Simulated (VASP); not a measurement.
Level of theory: PBE GGA, VASP's PBE PAW potentials (set 64) (plane waves; VASP).

A VASP calculation is set up with these files.

POSCAR:
```
AgI(110) slab
1
    7.6539395512     0.0000000000     0.0000000000
    0.0000000000     8.1125375884     0.0000000000
    0.0000000000     0.0000000000    24.6740057926
Ag I
8 8
Direct
  0.0000000000   0.9166670000   0.6423700000
  0.5000000000   0.5833330000   0.6423700000
  0.0000000000   0.4166670000   0.5474570000
  0.5000000000   0.0833330000   0.5474570000
  0.0000000000   0.9166670000   0.4525430000
  0.5000000000   0.5833330000   0.4525430000
  0.0000000000   0.4166670000   0.3576300000
  0.5000000000   0.0833330000   0.3576300000
  0.3750000000   0.9166670000   0.6423700000
  0.8750000000   0.5833330000   0.6423700000
  0.3750000000   0.4166670000   0.5474570000
  0.8750000000   0.0833330000   0.5474570000
  0.3750000000   0.9166670000   0.4525430000
  0.8750000000   0.5833330000   0.4525430000
  0.3750000000   0.4166670000   0.3576300000
  0.8750000000   0.0833330000   0.3576300000
```

KPOINTS:
```
Regular mesh
0
gamma
 3 3 1
0 0 0
```

INCAR:
```
SYSTEM = AgI(110) slab
PREC = Normal
ENCUT = 400
EDIFF = 1E-5
NELM = 100
ALGO = Normal
LREAL = .FALSE.
LASPH = .TRUE.
ISMEAR = 0
SIGMA = 0.05
GGA = PE
LMAXMIX = 4
LWAVE = .TRUE.
LCHARG = .FALSE.
NELMIN = 4
LDIPOL = .TRUE.
IDIPOL = 3
DIPOL = 0.5 0.5 0.5
IBRION = 2
ISIF = 2
NSW = 50
EDIFFG = -0.03
```

POTCAR, in this order: Ag I (PBE.64 set). Program: vasp_std.

The resulting files:

### OSZICAR
```
...
DAV:   1    -0.374465986970E+02    0.18221E+00   -0.29604E+02   688   0.506E+01    0.323E+00
DAV:   2    -0.377305517285E+02   -0.28395E+00   -0.29193E+00   756   0.683E+00    0.116E+00
DAV:   3    -0.377316034578E+02   -0.10517E-02   -0.47006E-02   762   0.860E-01    0.869E-01
DAV:   4    -0.377301531435E+02    0.14503E-02   -0.32646E-03   794   0.207E-01    0.541E-01
DAV:   5    -0.377299074418E+02    0.24570E-03   -0.25445E-03   748   0.162E-01    0.131E-01
DAV:   6    -0.377299570786E+02   -0.49637E-04   -0.14591E-04   748   0.433E-02    0.650E-02
DAV:   7    -0.377299777810E+02   -0.20702E-04   -0.15215E-05   466   0.132E-02    0.350E-02
DAV:   8    -0.377299983409E+02   -0.20560E-04   -0.14229E-05   454   0.112E-02    0.554E-03
DAV:   9    -0.377300046970E+02   -0.63561E-05   -0.22322E-06   474   0.471E-03
   8 F= -.37730005E+02 E0= -.37730005E+02  d E =-.101183E+00
       N       E                     dE             d eps       ncg     rms          rms(c)
DAV:   1    -0.376794578602E+02    0.50540E-01   -0.66736E+01   688   0.237E+01    0.137E+00
DAV:   2    -0.377410314770E+02   -0.61574E-01   -0.62838E-01   762   0.320E+00    0.469E-01
DAV:   3    -0.377412665284E+02   -0.23505E-03   -0.96739E-03   762   0.376E-01    0.335E-01
DAV:   4    -0.377409391080E+02    0.32742E-03   -0.88810E-04   770   0.104E-01    0.179E-01
DAV:   5    -0.377409526961E+02   -0.13588E-04   -0.32822E-04   744   0.632E-02    0.448E-02
DAV:   6    -0.377409563296E+02   -0.36336E-05   -0.33733E-05   604   0.206E-02
   9 F= -.37740956E+02 E0= -.37740956E+02  d E =-.112135E+00
       N       E                     dE             d eps       ncg     rms          rms(c)
DAV:   1    -0.377496241977E+02   -0.86715E-02   -0.14787E+01   688   0.111E+01    0.145E+00
DAV:   2    -0.377740965437E+02   -0.24472E-01   -0.26011E-01   750   0.173E+00    0.426E-01
DAV:   3    -0.377742864722E+02   -0.18993E-03   -0.37173E-03   776   0.226E-01    0.289E-01
DAV:   4    -0.377742107359E+02    0.75736E-04   -0.47814E-04   762   0.756E-02    0.119E-01
DAV:   5    -0.377742381471E+02   -0.27411E-04   -0.12500E-04   692   0.307E-02    0.247E-02
DAV:   6    -0.377742351690E+02    0.29782E-05   -0.90326E-06   432   0.113E-02
  10 F= -.37774235E+02 E0= -.37774235E+02  d E =-.332788E-01
       N       E                     dE             d eps       ncg     rms          rms(c)
DAV:   1    -0.377606908107E+02    0.13547E-01   -0.15879E+01   688   0.115E+01    0.154E+00
DAV:   2    -0.377871452225E+02   -0.26454E-01   -0.28155E-01   756   0.180E+00    0.455E-01
DAV:   3    -0.377873519756E+02   -0.20675E-03   -0.40397E-03   776   0.236E-01    0.308E-01
DAV:   4    -0.377872643693E+02    0.87606E-04   -0.51348E-04   756   0.784E-02    0.126E-01
DAV:   5    -0.377872916185E+02   -0.27249E-04   -0.13333E-04   712   0.320E-02    0.256E-02
DAV:   6    -0.377872878085E+02    0.38100E-05   -0.96845E-06   424   0.119E-02
  11 F= -.37787288E+02 E0= -.37787288E+02  d E =-.463315E-01
       N       E                     dE             d eps       ncg     rms          rms(c)
DAV:   1    -0.377872168400E+02    0.74779E-04   -0.53972E+00   688   0.678E+00    0.605E-01
DAV:   2    -0.377927809913E+02   -0.55642E-02   -0.57665E-02   720   0.933E-01    0.184E-01
DAV:   3    -0.377928258710E+02   -0.44880E-04   -0.86517E-04   776   0.110E-01    0.126E-01
DAV:   4    -0.377928128101E+02    0.13061E-04   -0.94795E-05   736   0.341E-02    0.568E-02
DAV:   5    -0.377928199581E+02   -0.71480E-05   -0.16840E-05   462   0.141E-02
  12 F= -.37792820E+02 E0= -.37792820E+02  d E =-.553215E-02
       N       E                     dE             d eps       ncg     rms          rms(c)
DAV:   1    -0.377855590581E+02    0.72538E-02   -0.93092E+00   688   0.891E+00    0.809E-01
DAV:   2    -0.377951490690E+02   -0.95900E-02   -0.99442E-02   720   0.123E+00    0.247E-01
DAV:   3    -0.377952266429E+02   -0.77574E-04   -0.14933E-03   770   0.145E-01    0.169E-01
DAV:   4    -0.377952019191E+02    0.24724E-04   -0.16383E-04   754   0.449E-02    0.749E-02
DAV:   5    -0.377952130295E+02   -0.11110E-04   -0.29002E-05   538   0.186E-02    0.148E-02
DAV:   6    -0.377952122840E+02    0.74555E-06   -0.45841E-06   404   0.813E-03
  13 F= -.37795212E+02 E0= -.37795212E+02  d E =-.792448E-02
       N       E                     dE             d eps       ncg     rms          rms(c)
DAV:   1    -0.377945929446E+02    0.62008E-03   -0.53327E+00   688   0.675E+00    0.289E-01
DAV:   2    -0.377989041286E+02   -0.43112E-02   -0.43490E-02   732   0.878E-01    0.109E-01
DAV:   3    -0.377989182719E+02   -0.14143E-04   -0.67065E-04   786   0.975E-02    0.775E-02
DAV:   4    -0.377988963310E+02    0.21941E-04   -0.59541E-05   730   0.278E-02    0.430E-02
DAV:   5    -0.377988999437E+02   -0.36127E-05   -0.26654E-05   554   0.169E-02
  14 F= -.37798900E+02 E0= -.37798900E+02  d E =-.368766E-02
       N       E                     dE             d eps       ncg     rms          rms(c)
DAV:   1    -0.377671431260E+02    0.31753E-01   -0.48135E+01   688   0.203E+01    0.895E-01
DAV:   2    -0.378060808112E+02   -0.38938E-01   -0.39300E-01   726   0.264E+00    0.332E-01
DAV:   3    -0.378062232460E+02   -0.14243E-03   -0.60920E-03   786   0.294E-01    0.235E-01
DAV:   4    -0.378059865364E+02    0.23671E-03   -0.53965E-04   756   0.843E-02    0.128E-01
DAV:   5    -0.378059994735E+02   -0.12937E-04   -0.23238E-04   764   0.483E-02    0.317E-02
DAV:   6    -0.378060050215E+02   -0.55480E-05   -0.19715E-05   464   0.136E-02
  15 F= -.37806005E+02 E0= -.37806005E+02  d E =-.107927E-01
       N       E                     dE             d eps       ncg     rms          rms(c)
DAV:   1    -0.376439614730E+02    0.16204E+00   -0.19445E+02   688   0.411E+01    0.198E+00
DAV:   2    -0.378029971288E+02   -0.15904E+00   -0.16082E+00   738   0.531E+00    0.733E-01
DAV:   3    -0.378036263740E+02   -0.62925E-03   -0.25314E-02   766   0.606E-01    0.528E-01
DAV:   4    -0.378026831927E+02    0.94318E-03   -0.16867E-03   768   0.156E-01    0.313E-01
DAV:   5    -0.378026069571E+02    0.76236E-04   -0.13092E-03   748   0.113E-01    0.797E-02
DAV:   6    -0.378026395429E+02   -0.32586E-04   -0.66634E-05   744   0.258E-02    0.234E-02
DAV:   7    -0.378026515018E+02   -0.11959E-04   -0.83216E-06   458   0.922E-03    0.130E-02
DAV:   8    -0.378026732947E+02   -0.21793E-04   -0.50380E-06   430   0.704E-03    0.422E-03
DAV:   9    -0.378026794727E+02   -0.61780E-05   -0.88421E-07   468   0.295E-03
  16 F= -.37802679E+02 E0= -.37802679E+02  d E =-.746719E-02
       N       E                     dE             d eps       ncg     rms          rms(c)
DAV:   1    -0.377439214580E+02    0.58752E-01   -0.77949E+01   688   0.259E+01    0.118E+00
DAV:   2    -0.378077775327E+02   -0.63856E-01   -0.64597E-01   732   0.337E+00    0.463E-01
DAV:   3    -0.378079541692E+02   -0.17664E-03   -0.99510E-03   778   0.387E-01    0.344E-01
DAV:   4    -0.378075583629E+02    0.39581E-03   -0.70718E-04   764   0.976E-02    0.215E-01
DAV:   5    -0.378075032507E+02    0.55112E-04   -0.61387E-04   756   0.746E-02    0.581E-02
DAV:   6    -0.378075075522E+02   -0.43015E-05   -0.24926E-05   562   0.178E-02
  17 F= -.37807508E+02 E0= -.37807508E+02  d E =-.122953E-01
       N       E                     dE             d eps       ncg     rms          rms(c)
DAV:   1    -0.378036979459E+02    0.38053E-02   -0.51188E+00   712   0.656E+00    0.591E-01
DAV:   2    -0.378110084950E+02   -0.73105E-02   -0.76208E-02   734   0.990E-01    0.197E-01
DAV:   3    -0.378110414041E+02   -0.32909E-04   -0.10187E-03   770   0.130E-01    0.130E-01
DAV:   4    -0.378110051443E+02    0.36260E-04   -0.15357E-04   748   0.469E-02    0.560E-02
DAV:   5    -0.378110108084E+02   -0.56641E-05   -0.40983E-05   630   0.246E-02
  18 F= -.37811011E+02 E0= -.37811011E+02  d E =-.350326E-02
```

**OUTCAR**
```
------------------------ aborting loop because EDIFF is reached ----------------------------------------
  FORCE on cell =-STRESS in cart. coord.  units (eV):
  Direction    XX          YY          ZZ          XY          YZ          ZX
  --------------------------------------------------------------------------------------
  Total       -0.1964854     -1.1859169     -0.5578645      0.0000000      0.0000000      0.0000000
  in kB       -0.2054752     -1.2401763     -0.5833885      0.0000000      0.0000000      0.0000000
  external PRESSURE =      -0.6763467 kB  Pullay stress =       0.0000000 kB
  volume of cell :     1532.08
      direct lattice vectors                 reciprocal lattice vectors
     7.653939551  0.000000000  0.000000000     0.130651672  0.000000000  0.000000000
     0.000000000  8.112537588  0.000000000     0.000000000  0.123265993  0.000000000
     0.000000000  0.000000000 24.674005793     0.000000000  0.000000000  0.040528482
 POSITION                                       TOTAL-FORCE (eV/Angst)
 -----------------------------------------------------------------------------------
      0.22258      6.97779     15.16406        -0.009432     -0.011991     -0.006093
      4.04955      5.19102     15.16406        -0.009432      0.011991     -0.006093
      7.57142      3.48477     13.59929        -0.006843      0.001730     -0.002627
      3.74445      0.57150     13.59929        -0.006843     -0.001730     -0.002627
      7.57142      7.54104     11.07471        -0.006843      0.001730      0.002627
      3.74445      4.62777     11.07471        -0.006843     -0.001730      0.002627
      0.22258      2.92152      9.50995        -0.009432     -0.011991      0.006093
      4.04955      1.13475      9.50995        -0.009432      0.011991      0.006093
      2.80543      7.51471     15.98963         0.009028      0.009018      0.004746
      6.63240      4.65409     15.98963         0.009028     -0.009018      0.004746
      2.79496      3.33866     13.47805         0.007247      0.005848     -0.023904
      6.62193      0.71760     13.47805         0.007247     -0.005848     -0.023904
      2.79496      7.39493     11.19595         0.007247      0.005848      0.023904
      6.62193      4.77387     11.19595         0.007247     -0.005848      0.023904
      2.80543      3.45845      8.68438         0.009028      0.009018     -0.004746
      6.63240      0.59782      8.68438         0.009028     -0.009018     -0.004746
 -----------------------------------------------------------------------------------
    total drift:                                0.009750     -0.000000     -0.000014
  FREE ENERGIE OF THE ION-ELECTRON SYSTEM (eV)
  ---------------------------------------------------
  free  energy   TOTEN  =       -37.8110108084 eV

  energy  without entropy=      -37.8110108084  energy(sigma->0) =      -37.81101081

 reached required accuracy - stopping structural energy minimisation
```
(Selected blocks of OUTCAR.)

CONTCAR:
```
AgI(110) slab
   1.00000000000000
     7.6539395511999997    0.0000000000000000    0.0000000000000000
     0.0000000000000000    8.1125375884000004    0.0000000000000000
     0.0000000000000000    0.0000000000000000   24.6740057925999992
  Ag              I
     8     8
Direct
     0.0290805071991107    0.8601239118347358    0.6145763175786526
     0.5290805071991108    0.6398760881652642    0.6145763175786526
     0.9892191915614219    0.4295537494538162    0.5511586192728219
     0.4892191915614220    0.0704462505461839    0.5511586192728219
     0.9892191915614219    0.9295537494538162    0.4488413807271782
     0.4892191915614220    0.5704462505461838    0.4488413807271782
     0.0290805071991107    0.3601239118347360    0.3854236824213473
     0.5290805071991108    0.1398760881652641    0.3854236824213473
     0.3665344822723638    0.9263087300980354    0.6480353964598317
     0.8665344822723638    0.5736912699019646    0.6480353964598317
     0.3651658189671034    0.4115437613265477    0.5462449926329176
     0.8651658189671037    0.0884562386734522    0.5462449926329176
     0.3651658189671034    0.9115437613265479    0.4537550073670825
     0.8651658189671037    0.5884562386734521    0.4537550073670825
     0.3665344822723638    0.4263087300980355    0.3519646035401685
     0.8665344822723638    0.0736912699019646    0.3519646035401685
```

The cell is a thin slab with vacuum, built from AgI (wurtzite): (110) face.
